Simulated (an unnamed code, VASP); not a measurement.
# Cross-check of PtSeS between VASP and the unnamed code

One calculation is typed for both programs; each brings its own data sets and cutoff. How far apart do they land? The cell is taken from a series of runs on this material, whose earlier steps may have relaxed, scaled, displaced or heated it; both programs get it as it stands.

Calculated with the unnamed code; plane waves, with VASP 6.6.1 beside it; zone-centre phonons at PBEsol.

## Step 1: The starting structure

The cell holds 3 atoms: 1 Pt, 1 S and 1 Se. Cell: a = 3.616 Å, b = 3.562 Å, c = 30.000 Å, α = 90.0°, β = 90.0°, γ = 120.5°. Vacuum lies along c.

Coordinates:

```cif
data_structure
_symmetry_space_group_name_H-M 'P 1'
_symmetry_Int_Tables_number 1
_cell_length_a 3.6160
_cell_length_b 3.5619
_cell_length_c 30.0000
_cell_angle_alpha 90.000
_cell_angle_beta 90.000
_cell_angle_gamma 120.504
_cell_volume 332.91
loop_
_atom_site_label
_atom_site_type_symbol
_atom_site_fract_x
_atom_site_fract_y
_atom_site_fract_z
_atom_site_occupancy
Pt1 Pt 0.00018 0.00035 0.33377 1
S2 S 0.33559 0.67119 0.37413 1
Se3 Se 0.66423 0.32846 0.28877 1
```

## Step 2: VASP: zone-centre phonons, PBEsol

Second derivatives magnify differences that forces hide, and they need a tight electronic threshold.

Lines of VASP's logs that name or quote its potential files are left out.

INCAR reads:

```
SYSTEM = PtSeS
PREC = Accurate
ENCUT = 500
EDIFF = 1E-08
NELM = 120
ISMEAR = 0
SIGMA = 0.01
LREAL = .FALSE.
ALGO = Normal
GGA = PS
NBANDS = 17
LASPH = .TRUE.
LORBIT = 11
LWAVE = .FALSE.
LCHARG = .FALSE.
ISIF = 2
IBRION = 8
GGA_COMPAT = .FALSE.
EFERMI = MIDGAP
NELMDL = -8
KPAR = 2
```

POSCAR reads:

```
PtSeS
1.0
    3.6159816608      0.0000000000      0.0000000000
   -1.8079908304      3.0689013383      0.0000000000
    0.0000000000      0.0000000000     30.0000000000
Pt S Se
1 1 1
Direct
    0.0001767974      0.0003535948      0.3337655205
    0.3355938356      0.6711876711      0.3741307966
    0.6642293670      0.3284587341      0.2887703496
```

KPOINTS reads:

```
Automatic mesh
0
Gamma
9 9 1
0 0 0
```

Potentials, in the order of the species: Pt, S and Se (PBE family, release 64).

On the command line:

```bash
$ mpirun -np 2 vasp_std
```

Numbers of over 12 decimals in the logs are rounded to 6 here.

The program printed:

```text
[banner, memory and clock lines left out]
running    2 mpi-ranks, on    1 nodes
 distrk:  each k-point on    1 cores,    2 groups
 distr:  one band on    1 cores,    1 groups

 POSCAR found type information on POSCAR PtS Se
 POSCAR found :  3 types and       3 ions
|                                                                             |
|               ----> ADVICE to this user running VASP <----                  |
|                                                                             |
|     You enforced a specific xc type in the INCAR file but a different       |
|     [... a line on the potential file left out ...]
|     I HOPE YOU KNOW WHAT YOU ARE DOING!                                     |
|                                                                             |

 LDA part: xc-table for (Slater+PW92), standard interpolation
 POSCAR, INCAR and KPOINTS ok, starting setup
 FFT: planning ... GRIDC
 FFT: planning ... GRID_SOFT
 FFT: planning ... GRID
 WAVECAR not read
 entering main loop
       N       E                     dE             d eps       ncg     rms          rms(c)
DAV:   1     0.172104369425E+03    0.17210E+03   -0.67208E+03   858   0.876E+02
DAV:   2     0.143310458783E+01   -0.17067E+03   -0.16168E+03  1444   0.161E+02
DAV:   3    -0.171482853550E+02   -0.18581E+02   -0.18473E+02  1068   0.685E+01
DAV:   4    -0.174518140405E+02   -0.30353E+00   -0.30309E+00  1132   0.105E+01
DAV:   5    -0.174577717748E+02   -0.59577E-02   -0.59566E-02  1230   0.139E+00
DAV:   6    -0.174579925158E+02   -0.22074E-03   -0.22074E-03  1223   0.251E-01
DAV:   7    -0.174580007036E+02   -0.81878E-05   -0.81878E-05  1246   0.419E-02
DAV:   8    -0.174580010654E+02   -0.36175E-06   -0.36168E-06  1217   0.785E-03    0.160E+01
DAV:   9    -0.165145612075E+02    0.94344E+00   -0.59519E+00  1032   0.227E+01    0.889E+00
DAV:  10    -0.163865473387E+02    0.12801E+00   -0.17633E+00   942   0.133E+01    0.383E+00
DAV:  11    -0.162991040352E+02    0.87443E-01   -0.18635E-01  1106   0.458E+00    0.866E-01
DAV:  12    -0.162963529043E+02    0.27511E-02   -0.39637E-02  1238   0.154E+00    0.230E-01
DAV:  13    -0.162964068249E+02   -0.53921E-04   -0.32301E-03  1061   0.418E-01    0.163E-01
DAV:  14    -0.162964582137E+02   -0.51389E-04   -0.51868E-04  1221   0.126E-01    0.826E-02
[...]
DAV:  25    -0.162965352901E+02   -0.11277E-05   -0.18617E-08   881   0.421E-04    0.240E-04
DAV:  26    -0.162965356204E+02   -0.33023E-06   -0.12467E-09   966   0.166E-04    0.992E-05
DAV:  27    -0.162965360092E+02   -0.38881E-06   -0.52023E-09   884   0.227E-04    0.149E-04
DAV:  28    -0.162965360516E+02   -0.42405E-07   -0.27784E-10   998   0.129E-04    0.197E-05
DAV:  29    -0.162965361475E+02   -0.95900E-07   -0.51325E-10   801   0.725E-05    0.187E-05
DAV:  30    -0.162965361782E+02   -0.30688E-07    0.20246E-10   885   0.365E-05    0.183E-05
DAV:  31    -0.162965361942E+02   -0.15987E-07    0.31847E-10   895   0.254E-05    0.152E-05
DAV:  32    -0.162965362006E+02   -0.64069E-08    0.36555E-10   884   0.219E-05
   1 F= -.16296536E+02 E0= -.16296536E+02  d E =0.000000E+00
 Linear response reoptimize wavefunctions to high precision
DAV:   1    -0.162965362029E+02   -0.23563E-08    0.38055E-10   917   0.926E-06
DAV:   2    -0.162965362029E+02   -0.10914E-10    0.37940E-10   905   0.249E-06
 Linear response DOF=           9
 Linear response progress:
  Degree of freedom:   1/  9
       N       E                     dE             d eps       ncg     rms          rms(c)
RMM:   1    -0.252691619699E+00   -0.25269E+00   -0.25138E-01  2555   0.336E+00
RMM:   2    -0.244240126789E+00    0.84515E-02   -0.82537E-03  2165   0.547E-01    0.232E-01
RMM:   3    -0.243932382373E+00    0.30774E-03   -0.57506E-04  2151   0.143E-01    0.139E-01
RMM:   4    -0.244457194850E+00   -0.52481E-03   -0.94862E-04  2246   0.167E-01    0.258E-02
RMM:   5    -0.244422278196E+00    0.34917E-04   -0.72419E-05  2284   0.534E-02    0.101E-02
[...]
Degree of freedom:   4/  9
       N       E                     dE             d eps       ncg     rms          rms(c)
RMM:   1    -0.995139610244E-01   -0.99514E-01    0.22102E-02  3394   0.203E+00
RMM:   2    -0.974765592492E-01    0.20374E-02   -0.27733E-03  2277   0.321E-01    0.155E-01
RMM:   3    -0.975435288717E-01   -0.66970E-04   -0.98913E-05  2268   0.661E-02    0.849E-02
RMM:   4    -0.976946811647E-01   -0.15115E-03   -0.32954E-05  2361   0.387E-02    0.106E-02
RMM:   5    -0.976721438983E-01    0.22537E-04    0.83575E-07  2485   0.808E-03    0.409E-03
RMM:   6    -0.976545171146E-01    0.17627E-04   -0.56127E-07  2490   0.311E-03    0.121E-03
RMM:   7    -0.976611048878E-01   -0.65878E-05   -0.33732E-07  2476   0.113E-03    0.271E-04
RMM:   8    -0.976614044612E-01   -0.29957E-06    0.24493E-08  2550   0.303E-04    0.100E-04
RMM:   9    -0.976612731037E-01    0.13136E-06    0.40711E-09  2540   0.101E-04    0.499E-05
RMM:  10    -0.976612311553E-01    0.41948E-07    0.25433E-08  2454   0.960E-05    0.103E-05
RMM:  11    -0.976613091798E-01   -0.78025E-07   -0.72388E-08  2648   0.333E-05    0.688E-06
RMM:  12    -0.976613473885E-01   -0.38209E-07   -0.67373E-10  2500   0.262E-05    0.359E-06
RMM:  13    -0.976613593327E-01   -0.11944E-07    0.14664E-08  2487   0.253E-05    0.799E-07
[...]
RMM:   3    -0.140606138119E+00    0.23067E-03   -0.28560E-04  1503   0.865E-02    0.150E-01
RMM:   4    -0.140546358591E+00    0.59780E-04   -0.16828E-04  1510   0.740E-02    0.329E-02
RMM:   5    -0.140556820773E+00   -0.10462E-04   -0.51418E-05  1522   0.380E-02    0.950E-03
RMM:   6    -0.140576877561E+00   -0.20057E-04   -0.16434E-06  1519   0.664E-03    0.418E-03
RMM:   7    -0.140584195490E+00   -0.73179E-05   -0.46354E-07  1538   0.341E-03    0.166E-03
RMM:   8    -0.140586936171E+00   -0.27407E-05   -0.10352E-07  1529   0.160E-03    0.531E-04
RMM:   9    -0.140586729447E+00    0.20672E-06    0.42615E-09  1525   0.844E-04    0.271E-04
RMM:  10    -0.140589062158E+00   -0.23327E-05    0.20713E-07  1559   0.352E-04    0.157E-04
RMM:  11    -0.140592905682E+00   -0.38435E-05    0.70480E-07  1537   0.462E-04    0.755E-05
RMM:  12    -0.140593728987E+00   -0.82331E-06    0.61197E-07  1608   0.261E-04    0.488E-05
RMM:  13    -0.140594302701E+00   -0.57371E-06   -0.67991E-08  1577   0.162E-04    0.275E-05
RMM:  14    -0.140594490340E+00   -0.18764E-06   -0.21922E-07  1644   0.139E-04    0.146E-05
RMM:  15    -0.140594535329E+00   -0.44989E-07   -0.13002E-07  1639   0.622E-05    0.858E-06
RMM:  16    -0.140594535153E+00    0.17593E-09    0.12676E-07  1664   0.675E-05    0.404E-06
RMM:  17    -0.140594553862E+00   -0.18709E-07    0.40168E-08  1590   0.291E-05    0.273E-06
RMM:  18    -0.140594568841E+00   -0.14980E-07    0.90603E-08  1621   0.340E-05    0.125E-06
RMM:  19    -0.140594576543E+00   -0.77014E-08    0.12221E-07  1558   0.248E-05    0.104E-06
RMM:  20    -0.140594580330E+00   -0.37876E-08    0.75757E-08  1571   0.261E-05    0.773E-07
 first order change of Fermi-energy  -0.87193E+00
 force on displaced ion       2 direction 3 :   0.000  -0.069 -10.912
 Linear response progress:
  Degree of freedom:   7/  9
       N       E                     dE             d eps       ncg     rms          rms(c)
RMM:   1    -0.746319455838E-01   -0.74632E-01    0.55607E-02  3409   0.149E+00
RMM:   2    -0.740491625279E-01    0.58278E-03   -0.24962E-03  2233   0.246E-01    0.113E-01
RMM:   3    -0.740585726542E-01   -0.94101E-05   -0.11163E-04  2304   0.546E-02    0.645E-02
RMM:   4    -0.741169327259E-01   -0.58360E-04   -0.47764E-05  2426   0.355E-02    0.602E-03
RMM:   5    -0.741022447373E-01    0.14688E-04   -0.35466E-06  2522   0.630E-03    0.235E-03
RMM:   6    -0.740931156513E-01    0.91291E-05   -0.34773E-07  2497   0.237E-03    0.399E-04
RMM:   7    -0.740946068511E-01   -0.14912E-05    0.85519E-08  2536   0.701E-04    0.143E-04
RMM:   8    -0.740949540947E-01   -0.34724E-06    0.26840E-08  2562   0.235E-04    0.653E-05
RMM:   9    -0.740949227381E-01    0.31357E-07    0.29591E-08  2542   0.879E-05    0.332E-05
RMM:  10    -0.740948972741E-01    0.25464E-07    0.25239E-08  2467   0.657E-05    0.819E-06
RMM:  11    -0.740949061289E-01   -0.88548E-08    0.96641E-09  2641   0.265E-05    0.440E-06
 first order change of Fermi-energy  -0.69640E-03
 force on displaced ion       3 direction 1 :  -9.611  -0.002   0.001
 Linear response progress:
  Degree of freedom:   8/  9
       N       E                     dE             d eps       ncg     rms          rms(c)
RMM:   1    -0.741246504241E-01   -0.74125E-01    0.54372E-02  2065   0.149E+00
RMM:   2    -0.735980471854E-01    0.52660E-03   -0.24615E-03  1368   0.244E-01    0.111E-01
RMM:   3    -0.736081001523E-01   -0.10053E-04   -0.10025E-04  1426   0.528E-02    0.635E-02
RMM:   4    -0.736620206176E-01   -0.53920E-04   -0.33040E-05  1486   0.349E-02    0.664E-03
RMM:   5    -0.736543588146E-01    0.76618E-05   -0.20933E-06  1549   0.747E-03    0.370E-03
RMM:   6    -0.736451036590E-01    0.92552E-05   -0.46519E-07  1533   0.334E-03    0.111E-03
RMM:   7    -0.736420663902E-01    0.30373E-05   -0.97461E-08  1545   0.119E-03    0.285E-04
RMM:   8    -0.736431304637E-01   -0.10641E-05   -0.12044E-08  1557   0.513E-04    0.107E-04
RMM:   9    -0.736432511494E-01   -0.12069E-06   -0.18620E-08  1554   0.186E-04    0.439E-05
RMM:  10    -0.736431474999E-01    0.10365E-06   -0.17079E-08  1561   0.706E-05    0.227E-05
RMM:  11    -0.736431340938E-01    0.13406E-07   -0.69012E-09  1532   0.564E-05    0.524E-06
RMM:  12    -0.736431503073E-01   -0.16214E-07   -0.12875E-08  1610   0.229E-05    0.300E-06
RMM:  13    -0.736431583054E-01   -0.79981E-08   -0.94131E-09  1535   0.196E-05    0.943E-07
 first order change of Fermi-energy  -0.41080E+00
 force on displaced ion       3 direction 2 :  -0.000  -9.780  -0.056
 Linear response progress:
  Degree of freedom:   9/  9
       N       E                     dE             d eps       ncg     rms          rms(c)
RMM:   1    -0.119149030036E+00   -0.11915E+00    0.53766E-02  1962   0.145E+00
RMM:   2    -0.118429947259E+00    0.71908E-03   -0.21684E-03  1373   0.252E-01    0.187E-01
RMM:   3    -0.118219909663E+00    0.21004E-03   -0.20354E-04  1545   0.699E-02    0.115E-01
RMM:   4    -0.118176582311E+00    0.43327E-04   -0.19028E-04  1551   0.621E-02    0.435E-02
RMM:   5    -0.118137804647E+00    0.38778E-04   -0.57460E-05  1530   0.327E-02    0.109E-02
RMM:   6    -0.118154822402E+00   -0.17018E-04   -0.30073E-06  1514   0.103E-02    0.479E-03
RMM:   7    -0.118159445943E+00   -0.46235E-05   -0.44058E-07  1543   0.345E-03    0.143E-03
RMM:   8    -0.118162754605E+00   -0.33087E-05   -0.39942E-08  1535   0.110E-03    0.673E-04
RMM:   9    -0.118164797842E+00   -0.20432E-05   -0.12957E-08  1532   0.108E-03    0.338E-04
RMM:  10    -0.118168293057E+00   -0.34952E-05    0.12519E-07  1512   0.520E-04    0.201E-04
RMM:  11    -0.118172895954E+00   -0.46029E-05    0.32503E-07  1579   0.701E-04    0.135E-04
RMM:  12    -0.118173743858E+00   -0.84790E-06   -0.26811E-07  1632   0.328E-04    0.626E-05
RMM:  13    -0.118174254200E+00   -0.51034E-06   -0.49155E-10  1608   0.215E-04    0.335E-05
RMM:  14    -0.118174386526E+00   -0.13233E-06   -0.24641E-07  1670   0.208E-04    0.259E-05
RMM:  15    -0.118174425034E+00   -0.38508E-07   -0.37818E-08  1651   0.955E-05    0.111E-05
RMM:  16    -0.118174458374E+00   -0.33340E-07   -0.12376E-07  1647   0.672E-05    0.487E-06
RMM:  17    -0.118174470885E+00   -0.12511E-07    0.14871E-08  1618   0.396E-05    0.408E-06
RMM:  18    -0.118174484904E+00   -0.14019E-07   -0.72903E-10  1619   0.384E-05    0.184E-06
RMM:  19    -0.118174493474E+00   -0.85697E-08   -0.11247E-09  1551   0.282E-05    0.182E-06
 first order change of Fermi-energy  -0.32630E+00
 force on displaced ion       3 direction 3 :   0.000  -0.059 -11.007
 Linear response finished
```

Parts of OUTCAR (step 2):

```text
ion  position               nearest neighbor table
   1  0.000  0.000  0.334-   2 2.39   2 2.40   2 2.40   3 2.46   3 2.47   3 2.47
   2  0.336  0.671  0.374-   1 2.39   1 2.40   1 2.40
   3  0.664  0.328  0.289-   1 2.46   1 2.47   1 2.47

  LATTYP: Found a base centered orthorhombic cell.
 ALAT       =     3.6159816608
 B/A-ratio  =     1.6974097914
 C/A-ratio  =     8.2965022542

 Subroutine GETGRP returns: Found  2 space group operations
 (whereof  2 operations were pure point group operations)

The static configuration has the point symmetry C_1h.

 Found     25 irreducible k-points:

   k-points           NKPTS =     25   k-points in BZ     NKDIM =     25   number of bands    NBANDS=     17

   dimension x,y,z NGX =    28 NGY =   28 NGZ =  224
   dimension x,y,z NGXF=    56 NGYF=   56 NGZF=  448

   ENCUT  =  500.0 eV  36.75 Ry    6.06 a.u.   6.59  6.49 54.70*2*pi/ulx,y,z

   NELECT =      22.0000    total number of electrons

 k-points in reciprocal lattice and weights: Automatic mesh
   0.00000000  0.00000000  0.00000000       0.012
   0.11111111  0.00000000  0.00000000       0.049
   0.22222222  0.00000000  0.00000000       0.049
   0.33333333  0.00000000  0.00000000       0.049
   0.44444444  0.00000000  0.00000000       0.049
   0.00000000  0.11111111  0.00000000       0.025
   0.11111111  0.11111111  0.00000000       0.049
   0.22222222  0.11111111  0.00000000       0.049
   0.33333333  0.11111111  0.00000000       0.049
[...]
0.00000000  0.44444444  0.00000000       0.025
   0.11111111  0.44444444  0.00000000       0.025

 average (electrostatic) potential at core
       1 -77.9694       2 -95.1904       3 -61.8685

  Total        0.2761410      1.0676770     -0.0279726      0.0000000     -0.0003824      0.0000000
  in kB        1.3289574      5.1383074     -0.1346212      0.0000000     -0.0018404      0.0000000
  external PRESSURE =       2.1108812 kB  Pullay stress =       0.0000000 kB

  energy-cutoff  :      500.00
  volume of cell :      332.91
      direct lattice vectors                 reciprocal lattice vectors
     3.615981661  0.000000000  0.000000000     0.276550075  0.162924755  0.000000000
    -1.807990830  3.068901338  0.000000000     0.000000000  0.325849511  0.000000000
     0.000000000  0.000000000 30.000000000     0.000000000  0.000000000  0.033333333

 POSITION                                       TOTAL-FORCE (eV/Angst)
 -----------------------------------------------------------------------------------
      0.00000      0.00109     10.01297         0.000000      0.000135      0.024869
      0.00000      2.05981     11.22392         0.000000     -0.000236     -0.015498
      1.80799      1.00801      8.66311         0.000000      0.000101     -0.009370
 -----------------------------------------------------------------------------------
    total drift:                               -0.000000     -0.000061     -0.000093

 Eigenvectors and eigenvalues of the dynamical matrix
 ----------------------------------------------------

   1 f  =    9.697799 THz    60.933066 2PiTHz  323.483743 cm-1    40.106855 meV
             X         Y         Z           dx          dy          dz
      0.000000  0.001085 10.012966    -0.000000   -0.022597   -0.351091
      0.000000  2.059809 11.223924     0.000000    0.048579    0.933796
      1.807991  1.008007  8.663110     0.000000    0.004466   -0.043237

   2 f  =    9.114983 THz    57.271128 2PiTHz  304.043109 cm-1    37.696524 meV
             X         Y         Z           dx          dy          dz
      0.000000  0.001085 10.012966    -0.000000   -0.433224    0.018438
      0.000000  2.059809 11.223924     0.000000    0.892668   -0.050385
      1.807991  1.008007  8.663110     0.000000    0.112129    0.003047

   3 f  =    8.933987 THz    56.133898 2PiTHz  298.005743 cm-1    36.947986 meV
             X         Y         Z           dx          dy          dz
      0.000000  0.001085 10.012966    -0.432923    0.000000    0.000000
      0.000000  2.059809 11.223924     0.894633   -0.000000   -0.000000
      1.807991  1.008007  8.663110     0.110498    0.000000    0.000000

   4 f  =    6.767057 THz    42.518676 2PiTHz  225.724739 cm-1    27.986288 meV
             X         Y         Z           dx          dy          dz
      0.000000  0.001085 10.012966    -0.000000   -0.016667   -0.488506
      0.000000  2.059809 11.223924    -0.000000   -0.013420   -0.143737
      1.807991  1.008007  8.663110     0.000000    0.034826    0.859669

   5 f  =    6.328806 THz    39.765061 2PiTHz  211.106248 cm-1    26.173827 meV
             X         Y         Z           dx          dy          dz
      0.000000  0.001085 10.012966     0.000000    0.417377   -0.019414
      0.000000  2.059809 11.223924     0.000000    0.309606   -0.007594
      1.807991  1.008007  8.663110    -0.000000   -0.853386    0.035195

   6 f  =    6.278474 THz    39.448816 2PiTHz  209.427351 cm-1    25.965670 meV
             X         Y         Z           dx          dy          dz
      0.000000  0.001085 10.012966     0.418528   -0.000000    0.000000
      0.000000  2.059809 11.223924     0.308055   -0.000000   -0.000000
      1.807991  1.008007  8.663110    -0.854363    0.000000   -0.000000

   7 f/i=    0.000522 THz     0.003281 2PiTHz    0.017417 cm-1     0.002159 meV
             X         Y         Z           dx          dy          dz
      0.000000  0.001085 10.012966     0.000000   -0.760850    0.241719
      0.000000  2.059809 11.223924     0.000000   -0.308438    0.097951
      1.807991  1.008007  8.663110     0.000000   -0.484049    0.153777

   8 f/i=    0.000889 THz     0.005583 2PiTHz    0.029639 cm-1     0.003675 meV
             X         Y         Z           dx          dy          dz
      0.000000  0.001085 10.012966     0.798380    0.000000   -0.000000
      0.000000  2.059809 11.223924     0.323627    0.000000   -0.000000
      1.807991  1.008007  8.663110     0.507793    0.000000   -0.000000

   9 f/i=    0.001050 THz     0.006600 2PiTHz    0.035039 cm-1     0.004344 meV
             X         Y         Z           dx          dy          dz
      0.000000  0.001085 10.012966    -0.000000   -0.241727   -0.760889
      0.000000  2.059809 11.223924    -0.000000   -0.098052   -0.308502
      1.807991  1.008007  8.663110    -0.000000   -0.153701   -0.483946

 ELASTIC MODULI CONTR FROM IONIC RELAXATION (kBar)
 Direction    XX          YY          ZZ          XY          YZ          ZX
 --------------------------------------------------------------------------------
 XX        -186.9259    -94.8826   -170.1905     -0.0000     83.8793      0.0000
 YY         -94.8826   -201.7648   -172.6571     -0.0000    -95.5330      0.0000
 ZZ        -170.1905   -172.6571   -204.1896     -0.0000     -1.0720      0.0000
 XY          -0.0000     -0.0000     -0.0000    -49.2585      0.0000     84.2034
 YZ          83.8793    -95.5330     -1.0720      0.0000   -162.3155     -0.0000
 ZX           0.0000      0.0000      0.0000     84.2034     -0.0000   -144.3831
 --------------------------------------------------------------------------------
```

(Part 1 of 2 ends here.)

[Lines on the potential files, build, host, timing and source positions are cut from VASP's logs without a mark.]

[Logs are printed without paths, hosts, clocks, repeated set-up lines and the standing remarks that a program may print on its own settings, such as how far it seeks lower states.]

[Hosts, paths, dates, database ids (printed as entryN), source tags and the programs' standing remarks are cut or masked in the printed files.]
